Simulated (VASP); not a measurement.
# Bi₁₂H₂O: molecular dynamics with a thermostat, by thermostat

Bi₁₂H₂O, slab, 15 atoms in the cell. PBE, molecular dynamics; PAW potentials Bi, O, H (PBE set).

| Thermostat | Mean temperature (K) | Rise of the mean potential energy above the start (meV/atom) | Electronic steps per ionic step after the first |
|---|---|---|---|
| friction on the slab alone, molecule free | 801 | -70.1 | 4.5 |
| friction on all atoms | 496 | -70.9 | 4.1 |
| friction on the molecule alone | 771 | -72.5 | 4.1 |
| Nose-Hoover on all atoms | 297 | -70.4 | 4.7 |
| none (NVE) | 1057 | -71.7 | 4.8 |

Limits: molecule and slab give off energy as they settle or react, and that heats the run; 112 fs of 15 atoms are too short for converged averages.

## Input of the first row

INCAR:
```
ALGO     = Fast           # electronic algorithm
EDIFF    = 1E-5           # SCF threshold, eV
ENCUT    = 400            # plane-wave cutoff, eV
GGA      = PE             # functional
IBRION   = 0              # ionic algorithm
ISIF     = 0              # what is computed and relaxed
ISMEAR   = -1             # smearing method
ISYM     = 0            
LANGEVIN_GAMMA= 20 0 0       
LASPH    = True           # aspherical terms in the spheres
LCHARG   = False          # write CHGCAR
LREAL    = Auto         
LWAVE    = False          # write WAVECAR
MDALGO   = 3            
NCORE    = 4            
NELM     = 60             # most SCF steps
NELMIN   = 4            
NSW      = 223            # ionic steps
POTIM    = 0.5            # step
PREC     = Normal         # precision mode
RANDOM_SEED= 180688 0 0   
SIGMA    = 0.05           # smearing width, eV
TEBEG    = 300          
TEEND    = 300           
```

KPOINTS:
```
k-points
0
Monkhorst-Pack
  1 2 1
```

POSCAR:
```
Bi12H2O
1.0
    9.4916425099      0.0000000000      0.0000000000
    0.3912303335      6.5601728912      0.0000000000
    0.0000000000      0.0000000000     22.5459993567
Bi O H
12 1 2
Selective dynamics
Direct
    0.0161100000      0.2661100000      0.3548301352  F F F
    0.5161100000      0.2661100000      0.3548301352  F F F
    0.9838900000      0.7338900000      0.3548301352  F F F
    0.4838900000      0.7338900000      0.3548301352  F F F
    0.7661100000      0.7661100000      0.4556462331  T T T
    0.2661100000      0.7661100000      0.4556462331  T T T
    0.7338900000      0.2338900000      0.4556462331  T T T
    0.2338900000      0.2338900000      0.4556462331  T T T
    0.5161100000      0.2661100000      0.5564623310  T T T
    0.0161100000      0.2661100000      0.5564623310  T T T
    0.4838900000      0.7338900000      0.5564623310  T T T
    0.9838900000      0.7338900000      0.5564623310  T T T
    0.7500000000      0.5000000000      0.6123480773  T T T
    0.6477970946      0.4773052218      0.6123480773  T T T
    0.7544627184      0.6501682306      0.6123480773  T T T
```

Commands:
```
cat potpaw_PBE.64/Bi/POTCAR potpaw_PBE.64/O/POTCAR potpaw_PBE.64/H/POTCAR > POTCAR
mpirun -np 4 vasp_std > vasp.out
```

Changes of the last row against the first:
```
- MDALGO = 3
- LANGEVIN_GAMMA = 20 0 0
+ MDALGO = 1
+ ANDERSEN_PROB = 0.0
```

VASP 6.6.1 took 673 s on 4 cores (AMD EPYC 9R45 (Zen 5)), a shared host.
